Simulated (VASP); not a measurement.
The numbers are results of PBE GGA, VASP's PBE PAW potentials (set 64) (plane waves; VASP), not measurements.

The input files of a VASP run:

### INCAR
```
! general
SYSTEM  = YN
PREC    = Accurate
ENCUT   = 520   ! plane-wave cut-off (eV)
LREAL   = .FALSE.
LASPH   = .TRUE.   ! aspherical one-centre terms
ICHARG  = 11

! electronic loop
EDIFF   = 1E-7
NELM    = 100
ALGO    = Normal
LMAXMIX = 4

! smearing
ISMEAR  = 0   ! Gaussian
SIGMA   = 0.05

! functional
GGA     = PE

! output
LWAVE   = .FALSE.
LCHARG  = .FALSE.
LORBIT  = 11   ! lm-projected
```

File POSCAR:
```
YN
3.4682780
  0.0000000000   0.7071067226   0.7071067226
  0.7071067226   0.0000000000   0.7071067226
  0.7071067226   0.7071067226   0.0000000000
Y N
1 1
Cartesian
  0.0000000000   0.0000000000   0.0000000000
  0.7071067226   0.7071067226   0.7071067226
```

### KPOINTS
```
k-points along high-symmetry lines
15
Line-mode
Reciprocal
  0.000000   0.000000   0.000000 ! GAMMA
  0.500000   0.000000   0.500000 ! X

  0.500000   0.000000   0.500000 ! X
  0.625000   0.250000   0.625000 ! U

  0.375000   0.375000   0.750000 ! K
  0.000000   0.000000   0.000000 ! GAMMA

  0.000000   0.000000   0.000000 ! GAMMA
  0.500000   0.500000   0.500000 ! L

  0.500000   0.500000   0.500000 ! L
  0.500000   0.250000   0.750000 ! W

  0.500000   0.250000   0.750000 ! W
  0.500000   0.000000   0.500000 ! X
```

POTCAR, in this order: Y_sv N (PBE.64 set). Program: vasp_std. Read from the step before: CHGCAR.

Output of the run:

### OSZICAR
```
       N       E                     dE             d eps       ncg     rms          rms(c)
DAV:   1     0.534482650679E+02    0.53448E+02   -0.88786E+03  2160   0.134E+03
DAV:   2    -0.124207513292E+02   -0.65869E+02   -0.60712E+02  2780   0.249E+02
DAV:   3    -0.157883750068E+02   -0.33676E+01   -0.32305E+01  2916   0.459E+01
DAV:   4    -0.159172568043E+02   -0.12888E+00   -0.12859E+00  2892   0.831E+00
DAV:   5    -0.159207225639E+02   -0.34658E-02   -0.34650E-02  2932   0.106E+00
DAV:   6    -0.159207855685E+02   -0.63005E-04   -0.63004E-04  2936   0.104E-01
DAV:   7    -0.159207859837E+02   -0.41526E-06   -0.41479E-06  2848   0.906E-03
DAV:   8    -0.159207859889E+02   -0.52084E-08   -0.53423E-08  1944   0.890E-04
   1 F= -.15920786E+02 E0= -.15920761E+02  d E =-.490162E-04
```

### OUTCAR
```
 val. band max:        4.0948917121   @ k =   0.0000   0.0000   0.0000

 cond. band min:       4.3002523978   @ k =   0.5000   0.0000   0.5000



 k-point     1 :       0.0000    0.0000    0.0000
  band No.  band energies     occupation
      1     -36.7789      2.00000
      2     -16.4301      2.00000
      3     -16.4301      2.00000
      4     -16.4301      2.00000
      5      -8.7940      2.00000
      6       4.0949      1.99787
      7       4.0949      1.99787
      8       4.0949      1.99787
      9       7.2206      0.00000
     10       7.2206      0.00000
     11       7.2206      0.00000
     12       8.1591      0.00000

 k-point     2 :       0.0357    0.0000    0.0357
  band No.  band energies     occupation
      1     -36.7770      2.00000
      2     -16.4459      2.00000
      3     -16.4341      2.00000
      4     -16.4341      2.00000
      5      -8.7642      2.00000
      6       3.9128      2.00000
      7       4.0647      1.99991
      8       4.0647      1.99991
      9       7.1587      0.00000
     10       7.3041      0.00000
     11       7.3041      0.00000
     12       8.2533      0.00000

 k-point     3 :       0.0714    0.0000    0.0714
  band No.  band energies     occupation
      1     -36.7715      2.00000
      2     -16.4914      2.00000
      3     -16.4459      2.00000
      4     -16.4459      2.00000
      5      -8.6799      2.00000
      6       3.4664      2.00000
      7       3.9857      2.00000
      8       3.9857      2.00000
      9       6.9844      0.00000
     10       7.5413      0.00000
     11       7.5413      0.00000
     12       8.4312      0.00000

 k-point     4 :       0.1071    0.0000    0.1071
  band No.  band energies     occupation
      1     -36.7625      2.00000
      2     -16.5614      2.00000
      3     -16.4649      2.00000
      4     -16.4649      2.00000
      5      -8.5542      2.00000
      6       2.9232      2.00000
      7       3.8828      2.00000
...
```

The density is held fixed in this step, so its total energy and stress have no physical meaning.

The compound is YN in the rock salt structure. It was relaxed first.
